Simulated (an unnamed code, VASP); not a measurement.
Two plane-wave programs on PtSO

The input INCAR:

```
SYSTEM = PtSO
  PREC = Accurate
  ENCUT = 600
  EDIFF = 1E-7
  ISMEAR = 0
  SIGMA = 0.01
  LREAL = .FALSE.
  LASPH = .TRUE.
  NELM = 100
  ALGO = Normal
  ISIF = 3
  LWAVE = .FALSE.
  LCHARG = .FALSE.
  GGA = PE
  IBRION = 2
  NSW = 80
  EDIFFG = -0.001
```

KPOINTS

```
Automatic mesh
0
G
  9 9 6
  0 0 0
```

The input POSCAR:

```
PtSO
1.0
    3.3772675703      0.0000000000      0.0000000000
   -1.6886337851      2.9247995113      0.0000000000
    0.0000000000      0.0000000000      4.8740203307
Pt S O
1 1 1
Direct
    0.3333333333      0.6666666667     -0.0140292139
    0.6666666667      0.3333333333      0.2318159692
    0.0000000000      0.0000000000      0.7822132447
```

Input for the unnamed code:

```yaml
crystal:
  lattice:
    - [3.3772675703, 0.0, 0.0]
    - [-1.6886337851, 2.9247995113, 0.0]
    - [0.0, 0.0, 4.8740203307]
  atoms:
    - { symbol: Pt, position: [0.3333333333, 0.6666666667, -0.0140292139] }
    - { symbol: S, position: [0.6666666667, 0.3333333333, 0.2318159692] }
    - { symbol: O, position: [0.0, 0.0, 0.7822132447] }
basis:
  ecutwfc: 420
kpoints:
  mp_grid: { grid: [9, 9, 6] }
hamiltonian:
  xc: pbe
scf:
  occupations: { method: fixed }
output:
  forces: true
  stress: true
  eigenvalues: true
relax:
  adjacent_minimum: "off"
  f_tol: 0.001
  max_steps: 60
  cell: { stress_tol: 0.01 }
```

Alike in both runs: task relaxation of cell and atoms; functional PBE; k mesh 9 × 9 × 6; no spin polarisation.

```csv
,VASP,unnamed code
version,VASP 6.6.1,unnamed code
potentials or method,"VASP PAW PBE potentials, release 64 (Pt, S, O)","scalar-relativistic, plane waves, PAW"
plane-wave cutoff (eV),600,420
occupations,"gaussian, width 0.01 eV",fixed
valence electrons in the cell,22,30
```

The unnamed code gave:

```
gap on the k mesh at the Fermi level, each at its own relaxed structure (eV) : 0.94
relaxed volume (Å³/atom)                                                     : 16.08
relaxed cell length with the largest relative difference (Å)                 : 4.883
```

**Question.** Which values does VASP return?

**Answer.** gap on the k mesh at the Fermi level, each at its own relaxed structure (eV): 0.91; relaxed volume (Å³/atom): 15.88; relaxed cell length with the largest relative difference (Å): 4.827.

The two sets of potentials don't hold the same shells in valence.

Caveats: spin-orbit coupling is left out, which moves the levels of the heavy elements; an odd mesh through Γ misses points on the zone boundary, where band edges often lie.
